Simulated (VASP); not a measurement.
```
Li3N
1.0
    1.80605    -3.12816     0.00000
    1.80605     3.12816     0.00000
    0.00000     0.00000     3.84757
Li N
3 1
Direct
  0.33333   0.66667   0.00000
  0.66667   0.33333   0.00000
  0.00000   0.00000   0.50000
  0.00000   0.00000   0.00000
```

Computed with PBEsol GGA, VASP's PBE PAW potentials (set 64) (plane waves; VASP 6.6.1). Numerical set-up: 600 eV cut-off, 6×6×6 Γ-centred mesh, Gaussian smearing of 0.050 eV, potentials Li_sv N.

Each relaxation starts from this cell; other phases were not tried.

**Question.** The cell is relaxed at 2 GPa. What happens?

**Answer.** The volume per atom goes from 10.87 to 10.46 Å³ (-3.8 %), and the cell becomes a = b = 3.565 Å, c = 3.801 Å, α = β = 90.00°, γ = 120.00°, space group P6/mmm. The gap on the mesh goes from 1.08 to 1.09 eV.

**Question.** The cell is relaxed at 15 GPa. What happens?

**Answer.** The volume per atom goes from 10.87 to 8.96 Å³ (-17.5 %), and the cell becomes a = 3.389 Å, b = 3.389 Å, c = 3.604 Å, α = 90.00°, β = 90.00°, γ = 120.00°, space group P6/mmm. The gap on the mesh goes from 1.08 to 0.99 eV.

Failed runs are left out, and for metals the shear rows, which the mesh's noise covers.

The compound is Li3N in the alpha structure.
